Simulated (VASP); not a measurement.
# BePd2 in VASP: a series of runs

Runs on BePd2. Level: PBE. Tasks: single point.

Everything below comes from runs of VASP 6.6.1. Logs are shortened: lines on timing, memory, paths and dates and some standing lists are left out, and cuts for length are marked.

### 1 The slab as given

The cell holds a slab with vacuum, 6 atoms: a = 4.533 Å, b = 4.535 Å, c = 16.782 Å, α = 90.00°, β = 90.00°, γ = 88.67°.

The cell was built by a generator and needn't be a form met in nature.

### 2 Single point, PBE

Input file INCAR:

```
SYSTEM = BePd2
  PREC = Accurate
  ENCUT = 520
  EDIFF = 1E-6
  ISMEAR = 1
  SIGMA = 0.15
  LREAL = .False.
  LASPH = .True.
  NELM = 100
  ALGO = Fast
  ISIF = 2
  LWAVE = .False.
  LCHARG = .True.
  GGA = PE
  LELF = .True.
  LVHAR = .True.
  NBANDS = 31
```

Input file KPOINTS:

```
Automatic mesh
0
Gamma
  3 3 1
  0 0 0
```

Input file POSCAR:

```
BePd2
1.0
   -4.5332330000      0.0000000000      0.0000000000
   -0.1052620000      4.5339230000      0.0000000000
    0.0000000000      0.0000000000    -16.7822770000
Pd Be
4 2
Direct
    0.7172087500      0.9267411467      0.9742774476
    0.7301570099      0.4839557266      0.8537902217
    0.2374592706      0.9961695424      0.8427268838
    0.1593669340      0.4410476314      0.9690493132
    0.4738322672      0.2495765808      0.7869365998
    0.4574535249      0.7326441142      0.7834560233
```

Potentials or basis: VASP PAW PBE potentials, release 64 (Pd, Be).

The run is started by

```sh
$ cat potpaw_PBE.64/Pd/POTCAR potpaw_PBE.64/Be/POTCAR > POTCAR
$ mpirun -np 1 vasp_std > vasp.out
```

OUTCAR:

```text
SYSTEM = BePd2
   PREC = Accurate
   ENCUT = 520
   EDIFF = 1E-6
   ISMEAR = 1
   LREAL = .False.
   LASPH = .True.
   NELM = 100
   ISIF = 2
   GGA = PE

 ion  position               nearest neighbor table
   1  0.717  0.927  0.974-   2 2.85   4 2.94   3 3.11   4 3.11   2 3.24   3 3.25   4 3.39   4 3.40

   2  0.730  0.484  0.854-   5 1.95   6 2.03   4 2.75   1 2.85   3 3.16   3 3.19   3 3.19   1 3.24
                             4 3.24   3 3.31
   3  0.237  0.996  0.843-   6 1.83   5 1.84   4 2.94   1 3.11   2 3.16   2 3.19   2 3.19   1 3.25
                             2 3.31   4 3.32
   4  0.159  0.441  0.969-   2 2.75   3 2.94   1 2.94   1 3.11   2 3.24   3 3.32   1 3.39   1 3.40

   5  0.474  0.250  0.787-   3 1.84   2 1.95   6 2.19   6 2.35
   6  0.457  0.733  0.783-   3 1.83   2 2.03   5 2.19   5 2.35

  LATTYP: Found a simple monoclinic cell.
 ALAT       =     4.5332330000
 B/A-ratio  =     3.7020548028
 C/A-ratio  =     1.0004217178
 COS(beta)  =    -0.0232102845

  Lattice vectors:

 A1 = (  -4.5332330000,   0.0000000000,   0.0000000000)
 A2 = (   0.0000000000,   0.0000000000, -16.7822770000)
 A3 = (   0.1052620000,  -4.5339230000,   0.0000000000)

Analysis of symmetry for initial positions (statically):
=====================================================================
 Subroutine PRICEL returns:
 Original cell was already a primitive cell.

 Routine SETGRP: Setting up the symmetry group for a
 simple monoclinic supercell.

 Subroutine GETGRP returns: Found  1 space group operations
 (whereof  1 operations were pure point group operations)
 out of a pool of  4 trial point group operations.

The static configuration has the point symmetry C_1 .

Analysis of symmetry for dynamics (positions and initial velocities):
=====================================================================
 Subroutine PRICEL returns:
 Original cell was already a primitive cell.

 Routine SETGRP: Setting up the symmetry group for a
 simple monoclinic supercell.

 Subroutine GETGRP returns: Found  1 space group operations
 (whereof  1 operations were pure point group operations)
 out of a pool of  4 trial point group operations.

The dynamic configuration has the point symmetry C_1 .

 Subroutine INISYM returns: Found  1 space group operations
 (whereof  1 operations are pure point group operations),
 and found     1 'primitive' translations

----------------------------------------------------------------------------------------

                                     Primitive cell

  volume of cell :     344.9317

  direct lattice vectors                    reciprocal lattice vectors
    -4.533233000  0.000000000  0.000000000    -0.220593118 -0.005121409  0.000000000
    -0.105262000  4.533923000  0.000000000     0.000000000  0.220559546  0.000000000
     0.000000000  0.000000000-16.782277000     0.000000000  0.000000000 -0.059586670

  length of vectors
     4.533233000  4.535144745 16.782277000     0.220652560  0.220559546  0.059586670

  position of ions in fractional coordinates (direct lattice)
     0.717208750  0.926741147  0.974277448
     0.730157010  0.483955727  0.853790222
     0.237459271  0.996169542  0.842726884
     0.159366934  0.441047631  0.969049313
     0.473832267  0.249576581  0.786936600
     0.457453525  0.732644114  0.783456023

  ion indices of the primitive-cell ions
   primitive index   ion index
                 1           1
                 2           2
                 3           3
                 4           4
                 5           5
                 6           6

----------------------------------------------------------------------------------------

 KPOINTS: Automatic mesh

Automatic generation of k-mesh.
 Grid dimensions read from file:
 generate k-points for:    3    3    1

 Generating k-lattice:

  Cartesian coordinates                     Fractional coordinates (reciprocal lattice)
    -0.073531039 -0.001707136  0.000000000     0.333333333 -0.000000000  0.000000000
     0.000000000  0.073519849  0.000000000     0.000000000  0.333333333  0.000000000
     0.000000000  0.000000000 -0.059586670     0.000000000  0.000000000  1.000000000

  Length of vectors
     0.073550853  0.073519849  0.059586670

  Shift w.r.t. Gamma in fractional coordinates (k-lattice)
     0.000000000  0.000000000  0.000000000

 Subroutine IBZKPT returns following result:
 ===========================================

 Found      5 irreducible k-points:

 Following reciprocal coordinates:
            Coordinates               Weight
  0.000000  0.000000  0.000000      1.000000
  0.333333 -0.000000  0.000000      2.000000
  0.000000  0.333333  0.000000      2.000000
  0.333333  0.333333  0.000000      2.000000
 -0.333333  0.333333  0.000000      2.000000
   k-points           NKPTS =      5   k-points in BZ     NKDIM =      5   number of bands    NBANDS=     31
   number of dos      NEDOS =    301   number of ions     NIONS =      6
   total plane-waves  NPLWV = 163296
   dimension x,y,z NGX =    36 NGY =   36 NGZ =  126
   dimension x,y,z NGXF=    72 NGYF=   72 NGZF=  252
   ions per type =               4   2
   NGX,Y,Z   is equivalent  to a cutoff of  13.20, 13.20, 12.48 a.u.
   NGXF,Y,Z  is equivalent  to a cutoff of  26.40, 26.39, 24.96 a.u.
 SYSTEM =  BePd2
   PREC   = accura    normal or accurate (medium, high low for compatibility)
   ISTART =      0    job   : 0-new  1-cont  2-samecut
   ICHARG =      2    charge: 1-file 2-atom 10-const
   ISPIN  =      1    spin polarized calculation?
   LNONCOLLINEAR =      F non collinear calculations
   LSORBIT =      F    spin-orbit coupling
   LASPH  =      T    aspherical Exc in radial PAW
   ENCUT  =  520.0 eV  38.22 Ry    6.18 a.u.   8.43  8.43 31.20*2*pi/ulx,y,z
   NELM   =    100;   NELMIN=  2; NELMDL= -5     # of ELM steps
   EDIFF  = 0.1E-05   stopping-criterion for ELM
   LREAL  =      F    real-space projection
   EDIFFG = 0.1E-04   stopping-criterion for IOM
   NSW    =      0    number of steps for IOM
   IBRION =     -1    ionic relax: 0-MD 1-quasi-New 2-CG
   NFREE  =      0    steps in history (QN), initial steepest desc. (CG)
   ISIF   =      2    stress and relaxation
   ISYM   =      2    0-nonsym 1-usesym 2-fastsym
   POTIM  = 0.5000    time-step for ionic-motion
   TEBEG  =    0.0;   TEEND  =   0.0 temperature during run
   PSTRESS=    0.0 pullay stress
   NELECT =      44.0000    total number of electrons
   NUPDOWN=      -1.0000    fix difference up-down
   EMIN   =  10.00;   EMAX   =-10.00  energy-range for DOS
   EFERMI =   0.00;   METHOD = LEGACY
   ISMEAR =     1;   SIGMA  =   0.15  broadening in eV -4-tet -1-fermi 0-gaus
   EFERMI_NEDOS =   21; number of points for ismear=-14 and -15
   IALGO  =     68    algorithm
   IMIX   =      4    mixing-type and parameters
     AMIX     =   0.40;   BMIX     =  1.00
     AMIX_MAG =   1.60;   BMIX_MAG =  1.00
  volume/ion in A,a.u.               =      57.49       387.95
  Fermi-wavevector in a.u.,A,eV,Ry     =   0.824103  1.557328  9.240334  0.679145
  Thomas-Fermi vector in A             =   1.935729
   LORBIT       =      0    0 simple, 1 ext, 2 COOP (PROOUT), +10 PAW based schemes
   GGA     = PE    functional components
   LHFCALC =     F    Hartree Fock is set to
   AEXX    =    0.0000 exact exchange contribution
   IVDW    =     0    specifies the selected vdW correction
   LEPSILON=     F    determine dielectric tensor
   LRPA    =     F    only Hartree local field effects (RPA)
 non-spin polarized calculation
 RMM-DIIS sequential band-by-band and
 Methfessel and Paxton  Order N= 1 SIGMA  =   0.15
  energy-cutoff  :      520.00
  volume of cell :      344.93
 maximum number of plane-waves:      9297
 NGX is ok and might be reduce to    36
   NGX = 17   NGY = 17   NGZ = 63

 number of electron      44.0000006 magnetization

 Free energy of the ion-electron system (eV)
  ---------------------------------------------------
  ext. energy  EPLUGINS =         0.00000000
  ---------------------------------------------------
  free energy    TOTEN  =       -22.07096052 eV

  energy without entropy =      -22.05725561  energy(sigma->0) =      -22.06639222

 E-fermi :  -1.7938     XC(G=0):  -4.1304

 val. band max:       -1.8095151795   @ k =   0.3333  -0.0000   0.0000
 cond. band min:      -1.7712283336   @ k =  -0.3333   0.3333   0.0000
 fundamental gap:      0.0382868459
 Fermi energy:        -1.7937834021

 k-point     1 :       0.0000    0.0000    0.0000
  band No.  band energies     occupation
      1      -7.4736      2.00000
      2      -6.3279      2.00000
      3      -6.2243      2.00000
      4      -5.5017      2.00000
      5      -5.3392      2.00000
      6      -5.1039      2.00000
[... 23 lines left out ...]
     30       4.0564      0.00000
     31       5.0594      0.00000

 k-point     2 :       0.3333   -0.0000    0.0000
  band No.  band energies     occupation
      1      -6.9198      2.00000
      2      -6.1351      2.00000
      3      -6.0048      2.00000
      4      -5.4385      2.00000
      5      -5.3215      2.00000
      6      -5.2811      2.00000
[... 23 lines left out ...]
     30       4.1190      0.00000
     31       4.9595      0.00000

 k-point     3 :       0.0000    0.3333    0.0000
  band No.  band energies     occupation
      1      -6.9019      2.00000
      2      -6.3252      2.00000
      3      -5.9209      2.00000
      4      -5.4951      2.00000
      5      -5.1663      2.00000
      6      -5.0837      2.00000
[... 23 lines left out ...]
     30       3.7751      0.00000
     31       3.9903      0.00000

 k-point     4 :       0.3333    0.3333    0.0000
  band No.  band energies     occupation
      1      -6.7342      2.00000
      2      -6.2837      2.00000
      3      -5.7670      2.00000
      4      -5.5006      2.00000
      5      -5.2009      2.00000
      6      -5.0588      2.00000
[... 23 lines left out ...]
     30       3.3802      0.00000
     31       4.2789      0.00000

 k-point     5 :      -0.3333    0.3333    0.0000
  band No.  band energies     occupation
      1      -6.6777      2.00000
      2      -6.2956      2.00000
      3      -5.7618      2.00000
      4      -5.5089      2.00000
      5      -5.2113      2.00000
      6      -4.9444      2.00000
[... 23 lines left out ...]
     30       3.4507      0.00000
     31       4.6301      0.00000

------------------------ aborting loop because EDIFF is reached ----------------------------------------

  FORCE on cell =-STRESS in cart. coord.  units (eV):
  Direction    XX          YY          ZZ          XY          YZ          ZX
  --------------------------------------------------------------------------------------
  -------------------------------------------------------------------------------------
  Total       -3.2210092     -0.2191790      1.1101847     -0.6364005     -1.4323141     -1.6170228
  in kB      -14.9613054     -1.0180671      5.1567106     -2.9560243     -6.6529734     -7.5109293
  external PRESSURE =      -3.6075540 kB  Pullay stress =       0.0000000 kB

 VOLUME and BASIS-vectors are now :
 -----------------------------------------------------------------------------
  energy-cutoff  :      520.00
  volume of cell :      344.93
      direct lattice vectors                 reciprocal lattice vectors
    -4.533233000  0.000000000  0.000000000    -0.220593118 -0.005121409  0.000000000
    -0.105262000  4.533923000  0.000000000     0.000000000  0.220559546  0.000000000
     0.000000000  0.000000000-16.782277000     0.000000000  0.000000000 -0.059586670

 POSITION                                       TOTAL-FORCE (eV/Angst)
 -----------------------------------------------------------------------------------
     -3.34882      4.20177    -16.35059        -0.110662      0.243936      1.064872
     -3.36091      2.19422    -14.32854        -1.873576      0.261289     -1.852354
     -1.18132      4.51656    -14.14288         4.436927      0.140790     -4.560597
     -0.76887      1.99968    -16.26285        -0.055806      0.049290      0.649537
     -2.17426      1.13156    -13.20659        -0.957893      0.832852      2.482610
     -2.15086      3.32175    -13.14818        -1.438990     -1.528157      2.215932
 -----------------------------------------------------------------------------------
    total drift:                               -0.000016     -0.001096     -0.001051

  FREE ENERGIE OF THE ION-ELECTRON SYSTEM (eV)
  ---------------------------------------------------
  free  energy   TOTEN  =       -22.0709605217 eV

  energy  without entropy=      -22.0572556141  energy(sigma->0) =      -22.06639222
```

It took 63 s on 1 thread of Intel Xeon 6975P-C (Granite Rapids), shared host; peak memory 0.4 GiB.

What came out:

* Free energy: -22.0710 eV
* Largest force: 6.364 eV/Å
* Band gap on the k mesh: none (metal or under the smearing width)

Forces on the atoms (eV/Å):
```
Pd  -0.111  0.244  1.065
Pd  -1.874  0.261 -1.852
Pd   4.437  0.141 -4.561
Pd  -0.056  0.049  0.650
Be  -0.958  0.833  2.483
Be  -1.439 -1.528  2.216
```

Levels at points of the mesh, in eV from the Fermi level:
| k point | band 20 | band 21 | band 22 | band 23 | band 24 | band 25 |
| --- | --- | --- | --- | --- | --- | --- |
| (0.00, 0.00, 0.00) | -0.34 | -0.19 | 0.19 | 1.37 | 1.63 | 2.88 |

Caveat: the k mesh is coarse (spacing up to 0.46 Å⁻¹), so the values aren't converged.

### 3 Single point, PBE

Input file INCAR:

```
ALGO = Fast ; EDIFF = 1E-6
ENCUT = 520 ; GGA = PE
ISIF = 2 ; ISMEAR = 1
LASPH = T ; LCHARG = F
LREAL = F ; LWAVE = F
NBANDS = 31 ; NELM = 100
PREC = Accurate ; SIGMA = 0.15
```

Input file KPOINTS:

```
k-points
0
Gamma
  3 3 1
```

Input file POSCAR:

```
BePd2
1.0
   -4.5332330000      0.0000000000      0.0000000000
   -0.1052620000      4.5339230000      0.0000000000
    0.0000000000      0.0000000000    -16.7822770000
Pd Be
4 2
Direct
    0.7166719254      0.9271738845      0.9743056321
    0.7327687014      0.4829733544      0.8540650950
    0.2368960247      0.9956501246      0.8428807962
    0.1575241302      0.4415782976      0.9690581320
    0.4779840700      0.2521692583      0.7843878992
    0.4643348098      0.7274336154      0.7790272440
```

Potentials or basis: VASP PAW PBE potentials, release 64 (Pd, Be).

The run is started by

```sh
$ cat potpaw_PBE.64/Pd/POTCAR potpaw_PBE.64/Be/POTCAR > POTCAR
$ mpirun -np 1 vasp_std > vasp.out
```

Run time: 59 s. Hardware: 1 thread of Intel Xeon 6975P-C (Granite Rapids), shared host; peak memory 0.39 GiB.

The run converged. Its results:

- Free energy: -22.4262 eV
- Largest force: 4.689 eV/Å
- Band gap on the k mesh: none (metal or under the smearing width)

Forces in eV/Å, atoms in the order of the input:
```
Pd  -0.139  0.248  1.065
Pd  -1.522  0.287 -1.620
Pd   3.148 -0.212 -3.468
Pd  -0.042  0.041  0.651
Be  -0.565  0.260  1.985
Be  -0.880 -0.623  1.387
```

Levels at points of the mesh, in eV from the Fermi level:
```csv
k point,band 20,band 21,band 22,band 23,band 24,band 25
"(0.00, 0.00, 0.00)",-0.31,-0.17,0.21,1.29,1.58,2.85
```

Caveat: the k mesh is coarse (spacing up to 0.46 Å⁻¹), so the values aren't converged.
